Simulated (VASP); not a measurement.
Calculation: PBE GGA, VASP's PBE PAW potentials (set 64) (plane waves; VASP).

VASP input:

### INCAR
```
SYSTEM = Al
PREC = Accurate
ENCUT = 400
EDIFF = 1E-6
NELM = 100
ALGO = Normal
LREAL = .FALSE.
LASPH = .TRUE.
ISMEAR = 1
SIGMA = 0.2
GGA = PE
LWAVE = .FALSE.
LCHARG = .FALSE.
ISIF = 2
```

POSCAR:
```
Al
1
    0.0000000000     1.9721340000     2.0207880000
    2.0653990000     0.0000000000     2.0207880000
    2.0653990000     1.9721340000     0.0000000000
Al
1
Direct
  0.0000000000   0.0000000000   0.0000000000
```

**KPOINTS**
```
Automatic mesh
0
Gamma
14 14 14
0 0 0
```

POTCAR, in this order: Al (PBE.64 set). Program: vasp_std.

Output

**OSZICAR**
```
       N       E                     dE             d eps       ncg     rms          rms(c)
DAV:   1    -0.229079784609E+01   -0.22908E+01   -0.70296E+02  4940   0.245E+02
DAV:   2    -0.374741030800E+01   -0.14566E+01   -0.13682E+01  5725   0.258E+01
DAV:   3    -0.375849508648E+01   -0.11085E-01   -0.11076E-01  5460   0.245E+00
DAV:   4    -0.375852661674E+01   -0.31530E-04   -0.31530E-04  5980   0.128E-01
DAV:   5    -0.375852679025E+01   -0.17352E-06   -0.17314E-06  5620   0.749E-03    0.131E+00
DAV:   6    -0.374544313267E+01    0.13084E-01   -0.16592E-03  5020   0.303E-01    0.761E-01
DAV:   7    -0.373589493408E+01    0.95482E-02   -0.49901E-03  4895   0.490E-01    0.146E-01
DAV:   8    -0.373589153426E+01    0.33998E-05   -0.25484E-05  5365   0.536E-02    0.760E-03
DAV:   9    -0.373589000463E+01    0.15296E-05   -0.10355E-06  5255   0.694E-03    0.117E-03
DAV:  10    -0.373588961911E+01    0.38552E-06   -0.53981E-09  2850   0.787E-04
   1 F= -.37358896E+01 E0= -.37357563E+01  d E =-.399980E-03
```

**OUTCAR**
```
------------------------ aborting loop because EDIFF is reached ----------------------------------------
  FORCE on cell =-STRESS in cart. coord.  units (eV):
  Direction    XX          YY          ZZ          XY          YZ          ZX
  --------------------------------------------------------------------------------------
  Total       -0.0426494      0.0759206      0.0006872      0.0000000      0.0000000      0.0000000
  in kB       -4.1508060      7.3888853      0.0668817      0.0000000      0.0000000      0.0000000
  external PRESSURE =       1.1016537 kB  Pullay stress =       0.0000000 kB
  volume of cell :       16.46
      direct lattice vectors                 reciprocal lattice vectors
     0.000000000  1.972134000  2.020788000    -0.242083975  0.253532468  0.247428231
     2.065399000  0.000000000  2.020788000     0.242083975 -0.253532468  0.247428231
     2.065399000  1.972134000  0.000000000     0.242083975  0.253532468 -0.247428231
 POSITION                                       TOTAL-FORCE (eV/Angst)
 -----------------------------------------------------------------------------------
      0.00000      0.00000      0.00000        -0.000000      0.000000      0.000000
 -----------------------------------------------------------------------------------
    total drift:                               -0.000000     -0.000000     -0.000000
  FREE ENERGIE OF THE ION-ELECTRON SYSTEM (eV)
  ---------------------------------------------------
  free  energy   TOTEN  =        -3.7358896191 eV

  energy  without entropy=       -3.7354896390  energy(sigma->0) =       -3.73575629
```
(Selected blocks of OUTCAR.)

File OUTCAR:
```
 val. band max:        8.0029937359   @ k =   0.1429  -0.2857   0.0714

 cond. band min:       8.0372304305   @ k =   0.5000  -0.2857   0.2143


 Fermi energy:         8.0281836337

 k-point     1 :       0.0000    0.0000    0.0000
  band No.  band energies     occupation
      1      -3.1260      2.00000
      2      20.4291      0.00000
      3      20.6756      0.00000
      4      20.9326      0.00000
      5      22.0999      0.00000

 k-point     2 :       0.0714   -0.0000    0.0000
  band No.  band energies     occupation
      1      -2.9870      2.00000
      2      18.5221      0.00000
      3      20.0727      0.00000
      4      20.3785      0.00000
      5      22.7542      0.00000

 k-point     3 :       0.1429    0.0000   -0.0000
  band No.  band energies     occupation
      1      -2.5708      2.00000
      2      15.6399      0.00000
      3      19.3895      0.00000
      4      19.7771      0.00000
      5      22.7323      0.00000

 k-point     4 :       0.2143    0.0000    0.0000
  band No.  band energies     occupation
      1      -1.8799      2.00000
      2      12.8250      0.00000
      3      18.8645      0.00000
      4      19.3551      0.00000
      5      22.5110      0.00000

 k-point     5 :       0.2857   -0.0000   -0.0000
  band No.  band energies     occupation
      1      -0.9183      2.00000
      2      10.1799     -0.00000
      3      18.5508      0.00000
      4      19.1500      0.00000
      5      21.4825      0.00000

 k-point     6 :       0.3571   -0.0000   -0.0000
  band No.  band energies     occupation
      1       0.3088      2.00000
      2       7.7397      2.06023
      3      18.4620      0.00000
      4      19.1709      0.00000
      5      20.4263      0.00000

 k-point     7 :       0.4286    0.0000    0.0000
  band No.  band energies     occupation
      1       1.7941      2.00000
      2       5.5233      2.00000
      3      18.6025      0.00000
...
```

The compound is Al in the fcc structure. The cell was not relaxed at this level: its lattice is strained from cubic to face-centred orthorhombic (Fmmm), with the one atom on its ideal site. The run is one of a series of settings (SIGMA = 0.2 against the base run), some of them coarse on purpose.
